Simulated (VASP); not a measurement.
# MgSe in VASP: how settings move the PBE single point, part 2 of 2

VASP 6.6.1, plane waves, PAW; reference level PBE.

**5. Altered input 3**

The input, INCAR:

```
ENCUT = 520.000000
SIGMA = 0.020000
EDIFF = 1.00e-07
PREC = Accurate
IBRION = -1
ISIF = 2
ISMEAR = -1
NSW = 0
LASPH = .TRUE.
LCHARG = .FALSE.
LWAVE = .FALSE.
LREAL = .FALSE.
NBANDS = 16
METAGGA = RTPSS
NELM = 52
```

The input, KPOINTS:

```
KPOINTS created by Atomic Simulation Environment
0
Gamma
8 8 8
0 0 0
```

The input, POSCAR:

```
Mg Se
 1.0000000000000000
     0.0000000000000000    2.7362693763000001    2.7089066824999999
     2.7362693763000001    0.0000000000000000    2.7089066824999999
     2.7362693763000001    2.7362693763000001    0.0000000000000000
 Mg  Se
   1   1
Cartesian
  0.0000000000000000  0.0000000000000000  0.0000000000000000
  2.7362693763000001  2.7362693763000001  2.7089066824999999
```

On the command line:

```sh
$ mpirun -np 1 vasp_std
```

Standard output, without the iteration lines:

```text
POSCAR found type information on POSCAR MgSe
 POSCAR found :  2 types and       2 ions
 -----------------------------------------------------------------------------
|                                                                             |
|                                                                             |
|     You enforced a specific xc type in the INCAR file but a different       |
|     I HOPE YOU KNOW WHAT YOU ARE DOING!                                     |
|                                                                             |
 -----------------------------------------------------------------------------

 LDA part: xc-table for (None), standard interpolation
 POSCAR, INCAR and KPOINTS ok, starting setup
 FFT: planning ... GRIDC
 FFT: planning ... GRID_SOFT
 FFT: planning ... GRID
 WAVECAR not read
 entering main loop
```

OSZICAR:

```text
N       E                     dE             d eps       ncg     rms          rms(c)
DAV:   1     0.379090433493E+02    0.37909E+02   -0.34157E+03  1912   0.445E+02
DAV:   2     0.116001850814E+01   -0.36749E+02   -0.34015E+02  2768   0.115E+02
DAV:   3    -0.154185824136E+01   -0.27019E+01   -0.26924E+01  2704   0.287E+01
DAV:   4    -0.157643837716E+01   -0.34580E-01   -0.34576E-01  2544   0.417E+00
DAV:   5    -0.157696134127E+01   -0.52296E-03   -0.52296E-03  2768   0.484E-01    0.327E+00
DAV:   6    -0.181755795996E+01   -0.24060E+00   -0.48360E+00  1888   0.171E+01    0.207E+00
DAV:   7    -0.181310269113E+01    0.44553E-02   -0.71480E-01  2552   0.296E+00    0.856E-01
DAV:   8    -0.177823055061E+01    0.34872E-01   -0.59001E-02  2064   0.101E+00    0.681E-01
DAV:   9    -0.177533966945E+01    0.28909E-02   -0.99005E-03  2424   0.336E-01    0.222E-01
DAV:  10    -0.177418157900E+01    0.11581E-02   -0.12150E-02  2392   0.333E-01    0.296E-01
DAV:  11    -0.177415413770E+01    0.27441E-04   -0.97239E-04  2200   0.125E-01    0.752E-02
DAV:  12    -0.177416556819E+01   -0.11430E-04   -0.21399E-05  2536   0.206E-02    0.107E-02
DAV:  13    -0.177416496838E+01    0.59981E-06   -0.29644E-06  2416   0.555E-03    0.792E-03
DAV:  14    -0.177416509766E+01   -0.12928E-06   -0.30413E-07  2456   0.224E-03    0.772E-04
DAV:  15    -0.177416514350E+01   -0.45844E-07   -0.33696E-09  1464   0.303E-04
   1 F= -.17741651E+01 E0= -.17741651E+01  d E =-.275711E-10
```

OUTCAR, selected sections:

```text
k-points           NKPTS =     59   k-points in BZ     NKDIM =     59   number of bands    NBANDS=     16

   NELECT =       8.0000    total number of electrons

   dimension x,y,z NGX =    30 NGY =   30 NGZ =   30
   dimension x,y,z NGXF=    60 NGYF=   60 NGZF=   60

  energy-cutoff  :      520.00
  volume of cell :       40.56
      direct lattice vectors                 reciprocal lattice vectors
     0.000000000  2.736269376  2.708906682    -0.182730547  0.182730547  0.184576310
     2.736269376  0.000000000  2.708906682     0.182730547 -0.182730547  0.184576310
     2.736269376  2.736269376  0.000000000     0.182730547  0.182730547 -0.184576310

 k-points in reciprocal lattice and weights: KPOINTS created by Atomic Simulation Env
   0.00000000  0.00000000  0.00000000       0.002
   0.12500000  0.00000000  0.00000000       0.016
   0.25000000  0.00000000  0.00000000       0.016
   0.37500000  0.00000000  0.00000000       0.016
   0.50000000  0.00000000  0.00000000       0.008
   0.12500000  0.12500000  0.00000000       0.004
   0.25000000  0.12500000  0.00000000       0.016
   0.37500000  0.12500000  0.00000000       0.016
[... 51 more k-points ...]

 E-fermi :   3.4963

 k-point     1 :       0.0000    0.0000    0.0000
  band No.  band energies     occupation
      1     -10.0195      2.00000
      2       3.0729      2.00000
      3       3.1235      2.00000
      4       3.1235      2.00000
      5       6.0658      0.00000
      6      10.7297      0.00000
      7      10.7297      0.00000
      8      10.8204      0.00000
      9      13.3681      0.00000
     10      13.5226      0.00000
     11      13.9716      0.00000
     12      14.6055      0.00000
     13      14.6055      0.00000
     14      14.9037      0.00000
     15      21.5041      0.00000
     16      29.8622      0.00000

 k-point     2 :       0.1250    0.0000    0.0000
  band No.  band energies     occupation
      1      -9.8835      2.00000
      2       1.9149      2.00000
      3       2.9937      2.00000
      4       3.0151      2.00000
      5       6.9947      0.00000
      6      10.3739      0.00000
      7      10.9563      0.00000
      8      11.0324      0.00000
      9      12.3509      0.00000
     10      12.4565      0.00000
     11      14.1676      0.00000
     12      15.5762      0.00000
     13      16.3598      0.00000
     14      16.5770      0.00000
     15      22.3067      0.00000
     16      27.7949      0.00000

 k-point     3 :       0.2500    0.0000    0.0000
  band No.  band energies     occupation
      1      -9.5187      2.00000
      2       0.0977      2.00000
      3       2.7804      2.00000
      4       2.7831      2.00000
      5       7.4814      0.00000
      6      10.3989      0.00000
      7      10.5192      0.00000
      8      11.1063      0.00000
      9      12.9852      0.00000
     10      12.9859      0.00000
     11      13.3544      0.00000
     12      18.7273      0.00000
     13      19.0594      0.00000
     14      19.3004      0.00000
     15      23.3496      0.00000
     16      24.1728      0.00000

[... the tables of k-points 4 to 59 left out ...]

  Total        0.1445038      0.1445038      0.3993239      0.0000000     -0.0000000      0.0000000
  in kB        5.7075281      5.7075281     15.7722687      0.0000000     -0.0000000      0.0000000
  external PRESSURE =       9.0624416 kB  Pullay stress =       0.0000000 kB

 POSITION                                       TOTAL-FORCE (eV/Angst)
 -----------------------------------------------------------------------------------
      0.00000      0.00000      0.00000         0.000000     -0.000000      0.000000
      2.73627      2.73627      2.70891        -0.000000      0.000000     -0.000000
 -----------------------------------------------------------------------------------
    total drift:                                0.000000     -0.000000      0.000000

  FREE ENERGIE OF THE ION-ELECTRON SYSTEM (eV)
  ---------------------------------------------------
  free  energy   TOTEN  =        -1.7741651435 eV

  energy  without entropy=       -1.7741651435  energy(sigma->0) =       -1.77416514
```

Run time: 2.9 min. Hardware: 1 MPI rank of Intel Xeon Platinum 8488C, shared host; peak memory 0.19 GiB.

Changed: NBANDS = 16, METAGGA = RTPSS, NELM = 52. VASP runs to the end. Its total energy is on another scale than the reference's; the pressure goes from 1.8 to 0.9 GPa, the gap on the mesh goes from 1.75 to 2.04 eV. The functional is now revTPSS, on datasets made with PBE.

**6. Side by side**

What follows sums up all 2 parts.

| run | changed | ending | energy change (meV/atom) | pressure (GPa) | gap on the mesh (eV; negative: overlap) | electronic steps | time | usable |
| --- | --- | --- | --- | --- | --- | --- | --- | --- |
| ref. | – | converged | 0 | 1.8 | 1.75 | 13 | 31 s | yes |
| 1 | NELMDL = -12 | converged | 0.0 | 1.8 | 1.75 | 20 | 36 s | yes |
| 2 | METAGGA = MS2, ISMEAR = 0, SIGMA = 0.1, NELM = 70 | converged | – | -0.1 | 2.23 | 16 | 1.9 min | yes |
| 3 | NBANDS = 16, METAGGA = RTPSS, NELM = 52 | converged | – | 0.9 | 2.04 | 15 | 2.9 min | yes |

What this shows: Of 3 altered inputs, 3 gave usable results.
